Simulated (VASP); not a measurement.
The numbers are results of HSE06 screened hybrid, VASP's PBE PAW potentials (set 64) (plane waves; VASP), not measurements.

A VASP calculation is set up with these files.

KPOINTS:
```
Automatic mesh
0
Gamma
1 1 1
0 0 0
```

**POSCAR**
```
AlZn35O36
1
    4.9323206973    -8.5430314063     0.0000000000
    4.9323206973     8.5430314063     0.0000000000
    0.0000000000     0.0000000000    10.5847754337
Zn O Al
35 36 1
Direct
  0.2219767488   0.1106507478   0.2498476355
  0.1114280695   0.2227500928   0.0009895069
  0.2220656198   0.1107934291   0.7512624165
  0.1109960904   0.2207971499   0.5011007727
  0.2229346935   0.4448342701   0.2503936541
  0.1113774184   0.5553515476   0.0009896801
  0.2212641954   0.4440295001   0.7498791282
  0.1108708885   0.5568213608   0.5010926796
  0.2219517922   0.7779386023   0.2498781890
  0.1110900709   0.8888880642   0.0001748642
  0.2221088047   0.7779669387   0.7513042607
  0.1109256325   0.8887094042   0.5005046737
  0.5560935234   0.1113569424   0.2497972821
  0.4446594605   0.2227446531   0.0010572346
  0.5554432608   0.1110410027   0.7512255791
  0.4429244072   0.2206538081   0.5010848526
  0.5549336867   0.4448164922   0.2504123005
  0.4444827790   0.5555766474   0.0011097598
  0.5558766672   0.4439826115   0.7498511255
  0.5550426576   0.7767942608   0.2504694725
  0.4446933331   0.8885904862   0.0010958593
  0.5558997822   0.7785477850   0.7498382545
  0.4429905856   0.8888222348   0.5011165415
  0.8885913341   0.1112984043   0.2498066092
  0.7777689869   0.2222346578   0.0002200242
  0.8889415988   0.1109983236   0.7511815636
  0.7777425534   0.2221760408   0.5018645232
  0.8885250687   0.4439159094   0.2497750004
  0.7772145815   0.5553150487   0.0010620980
  0.8889095511   0.4446047470   0.7511361733
  0.7787586943   0.5567018079   0.5010918441
  0.8893060781   0.7779098231   0.2498923041
  0.7772156971   0.8885553779   0.0010731197
  0.8891646649   0.7778891573   0.7513639638
  0.7789776183   0.8887127305   0.5011711473
  0.2224261457   0.1116479239   0.4395693376
  0.1117949937   0.2238536216   0.1917823049
  0.2225659002   0.1117449485   0.9405526943
  0.1117521032   0.2229663611   0.6894202558
  0.2430752843   0.4548682670   0.4462487490
  0.1116881082   0.5545928928   0.1917669932
  0.2237488026   0.4452421864   0.9378868582
  0.1116720389   0.5555230102   0.6893979435
  0.2224586604   0.7773418270   0.4395894526
  0.1110708038   0.8888606787   0.1901020719
  0.2225897012   0.7774946969   0.9405983516
  0.1110526223   0.8888522397   0.6898514361
  0.5553426100   0.1109417296   0.4402729420
  0.4453727359   0.2238494529   0.1918351920
  0.5549358887   0.1107586472   0.9405993660
  0.4445425884   0.2229140042   0.6894047175
  0.5447849716   0.4547895342   0.4462635385
  0.4442519415   0.5554577121   0.1905545271
  0.5548028536   0.4451750239   0.9378696961
  0.4443178685   0.5555433496   0.6715004680
  0.5449581981   0.7566438417   0.4462733804
  0.4453372202   0.8881490896   0.1919072771
  0.5547757544   0.7762523666   0.9378739610
  0.4445264222   0.8882864235   0.6894280615
  0.8888360056   0.1108659880   0.4403014820
  0.7777847075   0.2222191251   0.1901989588
  0.8891641301   0.1107688118   0.9405751221
  0.7777750363   0.2222118125   0.6906588087
  0.8887382988   0.4445013201   0.4402680499
  0.7759393802   0.5545285413   0.1918547122
  0.8891701286   0.4450482438   0.9405274600
  0.7769614079   0.5554735346   0.6894093739
  0.8880615289   0.7772568705   0.4395888638
  0.7760576113   0.8880696753   0.1918772997
  0.8882178457   0.7774196711   0.9406240054
  0.7770134625   0.8881959149   0.6894764799
  0.4442616440   0.5555246021   0.5006277136
```

### INCAR
```
# general
SYSTEM    =  AlZn35O36
PREC      =  Normal
ENCUT     =  400
LREAL     =  Auto
LASPH     =  .True.
ISYM      =  0

# electronic loop
EDIFF     =  1E-5
NELM      =  50
NELMIN    =  4
ALGO      =  Normal
LMAXMIX   =  4

# smearing
ISMEAR    =  0
SIGMA     =  0.05

# functional
GGA       =  PE
LHFCALC   =  .True.
AEXX      =  0.25
HFSCREEN  =  0.2
PRECFOCK  =  Fast

# spin
ISPIN     =  2
MAGMOM    =  72*0.0139
NUPDOWN   =  1

# ions
ISIF      =  0

# output
LWAVE     =  .False.
LCHARG    =  .False.
LORBIT    =  10
```

POTCAR, in this order: Zn O Al (PBE.64 set). Program: vasp_gam. Read from the step before: WAVECAR.

What VASP printed:

File OSZICAR:
```
       N       E                     dE             d eps       ncg     rms          rms(c)
DAV:   1    -0.415881702595E+03   -0.41588E+03   -0.23543E+01  1944   0.434E+01    0.114E+01
DAV:   2    -0.415735761040E+03    0.14594E+00   -0.11549E+01  1881   0.142E+01    0.656E+00
DAV:   3    -0.415766474646E+03   -0.30714E-01   -0.92743E-01  2019   0.426E+00    0.472E+00
DAV:   4    -0.415770996525E+03   -0.45219E-02   -0.15859E-01  1749   0.101E+00    0.295E+00
DAV:   5    -0.415766321774E+03    0.46748E-02   -0.64777E-03  2046   0.433E-01    0.178E+00
DAV:   6    -0.415764344194E+03    0.19776E-02   -0.17130E-03  2289   0.170E-01    0.101E+00
DAV:   7    -0.415763832916E+03    0.51128E-03   -0.96630E-04  1830   0.751E-02    0.595E-01
DAV:   8    -0.415763647126E+03    0.18579E-03   -0.15354E-04  1659   0.380E-02    0.347E-01
DAV:   9    -0.415763585964E+03    0.61162E-04   -0.72616E-05  1668   0.223E-02    0.201E-01
DAV:  10    -0.415763561525E+03    0.24439E-04   -0.10611E-05  1038   0.179E-02    0.119E-01
DAV:  11    -0.415763551928E+03    0.95973E-05   -0.15210E-05   939   0.116E-02
   1 F= -.41576355E+03 E0= -.41576355E+03  d E =-.125698E-14  mag=     1.0000
```

**OUTCAR**
```
------------------------ aborting loop because EDIFF is reached ----------------------------------------
  volume of cell :      892.02
      direct lattice vectors                 reciprocal lattice vectors
     4.932320697 -8.543031406  0.000000000     0.101372159 -0.058527234  0.000000000
     4.932320697  8.543031406  0.000000000     0.101372159  0.058527234  0.000000000
     0.000000000  0.000000000 10.584775434     0.000000000  0.000000000  0.094475316
  FREE ENERGIE OF THE ION-ELECTRON SYSTEM (eV)
  ---------------------------------------------------
  free  energy   TOTEN  =      -415.7635519278 eV

  energy  without entropy=     -415.7635519278  energy(sigma->0) =     -415.76355193

  exchange ACFDT corr.  =         0.00000000  see jH, gK, PRB 81, 115126

 total charge

# of ion       s       p       d       tot
------------------------------------------
    1        0.414   0.447   9.923  10.784
    2        0.412   0.440   9.920  10.771
    3        0.413   0.443   9.921  10.778
    4        0.410   0.431   9.916  10.756
    5        0.413   0.440   9.920  10.773
    6        0.412   0.440   9.920  10.772
    7        0.411   0.437   9.918  10.766
    8        0.410   0.431   9.916  10.756
    9        0.414   0.447   9.923  10.784
   10        0.413   0.444   9.922  10.778
   11        0.413   0.444   9.921  10.778
   12        0.412   0.441   9.920  10.774
   13        0.414   0.446   9.923  10.783
   14        0.412   0.440   9.920  10.772
   15        0.412   0.442   9.921  10.774
   16        0.410   0.431   9.916  10.756
   17        0.413   0.440   9.920  10.773
   18        0.416   0.451   9.924  10.790
   19        0.411   0.436   9.918  10.766
   20        0.412   0.440   9.920  10.772
   21        0.412   0.440   9.920  10.772
   22        0.411   0.437   9.918  10.766
   23        0.410   0.431   9.916  10.756
   24        0.414   0.446   9.923  10.782
   25        0.413   0.444   9.922  10.778
   26        0.412   0.441   9.920  10.774
   27        0.414   0.445   9.922  10.781
   28        0.414   0.446   9.923  10.783
   29        0.412   0.440   9.920  10.772
   30        0.412   0.442   9.921  10.774
   31        0.410   0.431   9.916  10.756
   32        0.414   0.447   9.923  10.784
   33        0.412   0.440   9.920  10.771
   34        0.413   0.444   9.921  10.778
   35        0.410   0.431   9.916  10.756
   36        1.577   3.493   0.000   5.069
   37        1.576   3.491   0.000   5.067
   38        1.576   3.491   0.000   5.068
   39        1.576   3.492   0.000   5.069
   40        1.578   3.528   0.000   5.105
   41        1.576   3.491   0.000   5.067
   42        1.576   3.490   0.000   5.066
   43        1.576   3.492   0.000   5.069
   44        1.577   3.493   0.000   5.070
   45        1.576   3.494   0.000   5.069
   46        1.576   3.491   0.000   5.068
   47        1.576   3.491   0.000   5.067
   48        1.577   3.486   0.000   5.063
   49        1.576   3.491   0.000   5.067
   50        1.576   3.491   0.000   5.067
   51        1.576   3.492   0.000   5.069
   52        1.578   3.528   0.000   5.105
   53        1.576   3.498   0.000   5.074
   54        1.576   3.490   0.000   5.066
   55        1.577   3.533   0.000   5.110
   56        1.578   3.528   0.000   5.106
   57        1.576   3.491   0.000   5.067
   58        1.576   3.490   0.000   5.066
   59        1.576   3.492   0.000   5.069
   60        1.577   3.486   0.000   5.063
   61        1.576   3.494   0.000   5.070
   62        1.576   3.491   0.000   5.067
   63        1.576   3.492   0.000   5.068
   64        1.577   3.486   0.000   5.063
   65        1.576   3.491   0.000   5.067
   66        1.576   3.491   0.000   5.067
   67        1.576   3.492   0.000   5.069
   68        1.577   3.493   0.000   5.070
   69        1.576   3.491   0.000   5.067
   70        1.576   3.492   0.000   5.068
   71        1.576   3.492   0.000   5.069
   72        0.392   0.424   0.000   0.816
--------------------------------------------------
tot         71.566 141.678 347.202 560.446

 magnetization (x)

# of ion       s       p       d       tot
------------------------------------------
    1        0.009   0.000  -0.001   0.009
    2        0.009   0.000  -0.001   0.009
    3        0.009   0.000  -0.001   0.009
    4        0.010   0.000  -0.001   0.010
    5        0.009   0.000  -0.001   0.009
    6        0.009   0.000  -0.001   0.009
    7        0.010   0.000  -0.001   0.009
    8        0.010   0.000  -0.001   0.010
    9        0.009   0.000  -0.001   0.009
   10        0.009   0.000  -0.001   0.009
   11        0.009   0.000  -0.001   0.009
   12        0.010   0.000  -0.001   0.010
   13        0.009   0.000  -0.001   0.009
...
```
(Selected blocks of OUTCAR.)

**OUTCAR**
```
 val. band max:        1.7846240536   @ k =   0.0000   0.0000   0.0000

 cond. band min:       2.1402757771   @ k =   0.0000   0.0000   0.0000


 Fermi energy:         2.0791964134

 spin component 1

 k-point     1 :       0.0000    0.0000    0.0000
  band No.  band energies     occupation
      1     -19.8813      1.00000
      2     -19.3316      1.00000
      3     -19.3284      1.00000
      4     -19.3252      1.00000
      5     -19.3093      1.00000
      6     -19.0978      1.00000
      7     -19.0202      1.00000
      8     -18.9991      1.00000
      9     -18.9990      1.00000
     10     -18.9664      1.00000
     11     -18.9164      1.00000
     12     -18.9163      1.00000
     13     -18.8868      1.00000
     14     -18.8041      1.00000
     15     -18.8038      1.00000
     16     -18.7966      1.00000
     17     -18.7965      1.00000
     18     -18.7819      1.00000
     19     -18.7767      1.00000
     20     -18.7761      1.00000
     21     -18.7657      1.00000
     22     -18.7399      1.00000
     23     -18.7393      1.00000
     24     -18.7331      1.00000
     25     -18.6939      1.00000
     26     -18.6527      1.00000
     27     -18.6334      1.00000
     28     -18.6229      1.00000
     29     -18.6226      1.00000
     30     -18.6182      1.00000
     31     -18.5906      1.00000
     32     -18.5813      1.00000
     33     -18.5808      1.00000
     34     -18.5581      1.00000
     35     -18.5572      1.00000
     36     -18.5493      1.00000
     37      -7.1820      1.00000
     38      -6.9817      1.00000
     39      -6.9178      1.00000
     40      -6.9175      1.00000
     41      -6.9055      1.00000
     42      -6.9053      1.00000
     43      -6.8776      1.00000
     44      -6.8775      1.00000
     45      -6.8727      1.00000
     46      -6.8647      1.00000
     47      -6.8645      1.00000
     48      -6.8501      1.00000
     49      -6.8424      1.00000
...
```

The supercell is sampled at Γ alone, which is coarse: total energies, pressure and levels can be off, energies of defects by several tenths of an eV.

The cell is a supercell with a defect, built from ZnO (wurtzite): Al_Zn, neutral. Al gives one electron more than Zn, and it fills a spread-out spin-up state at the bottom of the conduction band. The printed "val. band max" is this level, and "cond. band min" is an empty spin-down level, so their distance isn't the band gap of ZnO. The cell's shape comes from a PBE relaxation.
